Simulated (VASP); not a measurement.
CdTe (space group Fm-3m): the measured cell of entry 1010536 of the Crystallography Open Database is

```cif
data_Cd4Te4
_chemical_formula_sum 'Cd4 Te4'
_space_group_name_H-M_alt 'Fm-3m'
_space_group_IT_number 225
_space_group_name_Hall '-F 4 2 3'
_cell_length_a 6.41000
_cell_length_b 6.41000
_cell_length_c 6.41000
_cell_angle_alpha 90.000
_cell_angle_beta 90.000
_cell_angle_gamma 90.000
loop_
_atom_site_label
_atom_site_type_symbol
_atom_site_symmetry_multiplicity
_atom_site_Wyckoff_symbol
_atom_site_fract_x
_atom_site_fract_y
_atom_site_fract_z
_atom_site_occupancy
Cd1 Cd 4 a 0.00000 0.00000 0.00000 1
Te1 Te 4 b 0.50000 0.50000 0.50000 1
```
(The calculation used a cell of 2 atoms; values per cell refer to that cell.)

The numbers are results of r2SCAN+rVV10, VASP's PBE PAW potentials (set 64) (plane waves; VASP), not measurements. Run with 400 eV cut-off, 12×12×12 Γ-centred mesh, tetrahedra with Blöchl corrections, potentials Cd Te.

The calculation is for a static lattice at zero pressure; the measurement, whose temperature isn't given here, holds thermal and zero-point expansion. The entry's conditions were not checked, so it may have been measured under pressure.

How far does the relaxed conventional cell lie from the measured one?

|  | measured | computed | difference |
|---|---|---|---|
| a (Å) | 6.410 | 6.046 | -5.7 % |
| V (Å³/atom) | 32.92 | 27.63 | -16.1 % |

The structure comes from a measured CdTe entry (Fm-3m) of the Crystallography Open Database, whose conditions weren't checked. It was relaxed first, which changed the volume by -16 %. Symmetry was kept, so distortions that lower it aren't found.
